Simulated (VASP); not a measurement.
# CuRu4 (Im-3m) in VASP: reference runs

How does CuRu4 come out in PBE? The cell is run as given.

All numbers are computed with VASP 6.6.1; they aren't measurements. Logs are shortened: lines on timing, memory, paths and dates and some standing lists are left out, and cuts for length are marked.

## (1) Starting point

It takes space group Im-3m (No. 229, cubic). The conventional cell has a = 5.112 Å, b = 5.112 Å, c = 5.112 Å, α = 90.00°, β = 90.00°, γ = 90.00°. Around Cu (site symmetry m-3m) lie 8 Ru at 2.21 Å. Ru (site symmetry -3m) has 2 Cu at 2.21 Å as nearest neighbours.

The cell was built by a generator and needn't be a form met in nature.

## (2) Single point, PBE

Input file INCAR:

```
SYSTEM = CuRu4
ALGO     = Normal         ! electronic algorithm
EDIFF    = 1E-7           ! SCF threshold, eV
ENCUT    = 520            ! plane-wave cutoff, eV
GGA      = PE             ! functional
ISIF     = 2              ! what is computed and relaxed
ISMEAR   = -1             ! smearing method
LASPH    = .TRUE.         ! aspherical terms in the spheres
LCHARG   = .TRUE.         ! write CHGCAR
LELF     = .TRUE.         ! ELF
LREAL    = .FALSE.        ! projectors in reciprocal space
LVHAR    = .TRUE.       
LWAVE    = .FALSE.        ! write WAVECAR
NBANDS   = 42             ! bands
NELM     = 60             ! most SCF steps
PREC     = Accurate       ! precision mode
SIGMA    = 0.05           ! smearing width, eV
```

Input file KPOINTS:

```
k-points
0
G
  7 7 7
  0 0 0
```

Input file POSCAR:

```
CuRu4
1.0
   -2.5560481600      2.5560481600      2.5560481600
    2.5560481600     -2.5560481600      2.5560481600
    2.5560481600      2.5560481600     -2.5560481600
Cu Ru
1 4
Direct
    0.0000000000      0.0000000000      0.0000000000
    0.0000000000      0.0000000000      0.5000000000
    0.5000000000      0.0000000000      0.0000000000
    0.0000000000      0.5000000000      0.0000000000
    0.5000000000      0.5000000000      0.5000000000
```

Potentials or basis: VASP PAW PBE potentials, release 64 (Cu, Ru_pv).

Launch:

```bash
cat potpaw_PBE.64/Cu/POTCAR potpaw_PBE.64/Ru_pv/POTCAR > POTCAR
mpirun -np 1 vasp_std > vasp.out
```

OUTCAR:

```text
SYSTEM = CuRu4
   EDIFF = 1E-7
   ENCUT = 520
   GGA = PE
   ISIF = 2
   ISMEAR = -1
   LASPH = .TRUE.
   LREAL = .FALSE.
   NELM = 60
   PREC = Accurate

 ion  position               nearest neighbor table
   1  0.000  0.000  0.000-   2 2.21   3 2.21   4 2.21   5 2.21   2 2.21   4 2.21   3 2.21   5 2.21

   2  0.000  0.000  0.500-   1 2.21   1 2.21   4 2.56   5 2.56   3 2.56   4 2.56   3 2.56   5 2.56

   3  0.500  0.000  0.000-   1 2.21   1 2.21   4 2.56   5 2.56   5 2.56   2 2.56   2 2.56   4 2.56

   4  0.000  0.500  0.000-   1 2.21   1 2.21   3 2.56   5 2.56   2 2.56   2 2.56   5 2.56   3 2.56

   5  0.500  0.500  0.500-   1 2.21   1 2.21   3 2.56   4 2.56   3 2.56   4 2.56   2 2.56   2 2.56

  LATTYP: Found a body centered cubic cell.
 ALAT       =     5.1120963200

  Lattice vectors:

 A1 = (  -2.5560481600,   2.5560481600,   2.5560481600)
 A2 = (   2.5560481600,  -2.5560481600,   2.5560481600)
 A3 = (   2.5560481600,   2.5560481600,  -2.5560481600)

Analysis of symmetry for initial positions (statically):
=====================================================================
 Subroutine PRICEL returns:
 Original cell was already a primitive cell.

 Routine SETGRP: Setting up the symmetry group for a
 body centered cubic supercell.

 Subroutine GETGRP returns: Found 48 space group operations
 (whereof 48 operations were pure point group operations)
 out of a pool of 48 trial point group operations.

The static configuration has the point symmetry O_h .

Analysis of symmetry for dynamics (positions and initial velocities):
=====================================================================
 Subroutine PRICEL returns:
 Original cell was already a primitive cell.

 Routine SETGRP: Setting up the symmetry group for a
 body centered cubic supercell.

 Subroutine GETGRP returns: Found 48 space group operations
 (whereof 48 operations were pure point group operations)
 out of a pool of 48 trial point group operations.

The dynamic configuration has the point symmetry O_h .

 Subroutine INISYM returns: Found 48 space group operations
 (whereof 48 operations are pure point group operations),
 and found     1 'primitive' translations

----------------------------------------------------------------------------------------
[... 92 lines left out ...]
   ENCUT  =  520.0 eV  38.22 Ry    6.18 a.u.   8.23  8.23  8.23*2*pi/ulx,y,z
   NELM   =     60;   NELMIN=  2; NELMDL= -5     # of ELM steps
   EDIFF  = 0.1E-06   stopping-criterion for ELM
   LREAL  =      F    real-space projection
   EDIFFG = 0.1E-05   stopping-criterion for IOM
   NSW    =      0    number of steps for IOM
   IBRION =     -1    ionic relax: 0-MD 1-quasi-New 2-CG
   NFREE  =      0    steps in history (QN), initial steepest desc. (CG)
   ISIF   =      2    stress and relaxation
   ISYM   =      2    0-nonsym 1-usesym 2-fastsym
   POTIM  = 0.5000    time-step for ionic-motion
   TEBEG  =    0.0;   TEEND  =   0.0 temperature during run
   PSTRESS=    0.0 pullay stress
   NELECT =      67.0000    total number of electrons
   NUPDOWN=      -1.0000    fix difference up-down
   EMIN   =  10.00;   EMAX   =-10.00  energy-range for DOS
   EFERMI =   0.00;   METHOD = LEGACY
   ISMEAR =    -1;   SIGMA  =   0.05  broadening in eV -4-tet -1-fermi 0-gaus
   EFERMI_NEDOS =   21; number of points for ismear=-14 and -15
   IALGO  =     38    algorithm
   IMIX   =      4    mixing-type and parameters
     AMIX     =   0.40;   BMIX     =  1.00
     AMIX_MAG =   1.60;   BMIX_MAG =  1.00
  volume/ion in A,a.u.               =      13.36        90.16
  Fermi-wavevector in a.u.,A,eV,Ry     =   1.638743  3.096774 36.538136  2.685477
  Thomas-Fermi vector in A             =   2.729664
   LORBIT       =      0    0 simple, 1 ext, 2 COOP (PROOUT), +10 PAW based schemes
   GGA     = PE    functional components
   LHFCALC =     F    Hartree Fock is set to
   AEXX    =    0.0000 exact exchange contribution
   IVDW    =     0    specifies the selected vdW correction
   LEPSILON=     F    determine dielectric tensor
   LRPA    =     F    only Hartree local field effects (RPA)
 non-spin polarized calculation
  energy-cutoff  :      520.00
  volume of cell :       66.80
 maximum number of plane-waves:      1865
 NGX is ok and might be reduce to    36
   NGX = 17   NGY = 17   NGZ = 17

 number of electron      66.9999977 magnetization

 Free energy of the ion-electron system (eV)
  ---------------------------------------------------
  ext. energy  EPLUGINS =         0.00000000
  ---------------------------------------------------
  free energy    TOTEN  =       -31.70104172 eV

  energy without entropy =      -31.63278192  energy(sigma->0) =      -31.66691182

 E-fermi :  11.7715     XC(G=0): -13.6077

 val. band max:       11.7685123662   @ k =   0.2857   0.1429   0.1429
 cond. band min:      11.7812852610   @ k =   0.2857   0.1429   0.1429
 fundamental gap:      0.0127728948
 Fermi energy:        11.7714784344

 k-point     1 :       0.0000    0.0000    0.0000
  band No.  band energies     occupation
      1     -31.6101      2.00000
      2     -31.6101      2.00000
      3     -31.6101      2.00000
      4     -31.3549      2.00000
      5     -31.3549      2.00000
      6     -31.3549      2.00000
[... 889 lines left out ...]
     41      18.0683      0.00000
     42      18.0712      0.00000

------------------------ aborting loop because EDIFF is reached ----------------------------------------

  FORCE on cell =-STRESS in cart. coord.  units (eV):
  Direction    XX          YY          ZZ          XY          YZ          ZX
  --------------------------------------------------------------------------------------
  -------------------------------------------------------------------------------------
  Total       23.2980501     23.2980501     23.2980501      0.0000000      0.0000000     -0.0000000
  in kB      558.8085844    558.8085844    558.8085844      0.0000000      0.0000000     -0.0000000
  external PRESSURE =     558.8085844 kB  Pullay stress =       0.0000000 kB

 VOLUME and BASIS-vectors are now :
 -----------------------------------------------------------------------------
  energy-cutoff  :      520.00
  volume of cell :       66.80
      direct lattice vectors                 reciprocal lattice vectors
    -2.556048160  2.556048160  2.556048160     0.000000000  0.195614468  0.195614468
     2.556048160 -2.556048160  2.556048160     0.195614468  0.000000000  0.195614468
     2.556048160  2.556048160 -2.556048160     0.195614468  0.195614468  0.000000000

 POSITION                                       TOTAL-FORCE (eV/Angst)
 -----------------------------------------------------------------------------------
      0.00000      0.00000      0.00000         0.000000      0.000000     -0.000000
      1.27802      1.27802     -1.27802         0.000000     -0.000000      0.000000
     -1.27802      1.27802      1.27802         0.000000      0.000000      0.000000
      1.27802     -1.27802      1.27802        -0.000000      0.000000     -0.000000
      1.27802      1.27802      1.27802        -0.000000     -0.000000      0.000000
 -----------------------------------------------------------------------------------
    total drift:                                0.000000     -0.000000      0.000000

  FREE ENERGIE OF THE ION-ELECTRON SYSTEM (eV)
  ---------------------------------------------------
  free  energy   TOTEN  =       -31.7010417202 eV

  energy  without entropy=      -31.6327819219  energy(sigma->0) =      -31.66691182
```

Wall time 77 s (1 thread of Intel Xeon Platinum 8259CL at 2.50GHz (Skylake/Cascade Lake), shared host); peak memory 0.22 GiB.

What came out:

| Quantity | Value |
| --- | --- |
| Free energy | -31.7010 eV |
| Pressure | 55.9 GPa |
| Band gap on the k mesh | none (metal or under the smearing width) |

Levels at points of the mesh, in eV from the Fermi level:
| k point | band 30 | band 31 | band 32 | band 33 | band 34 | band 35 | band 36 | band 37 |
| --- | --- | --- | --- | --- | --- | --- | --- | --- |
| (0.00, 0.00, 0.00) | 0.48 | 0.48 | 0.48 | 1.66 | 1.66 | 1.66 | 2.93 | 2.93 |

Caveat: the pressure on the cell as given is tens of GPa.
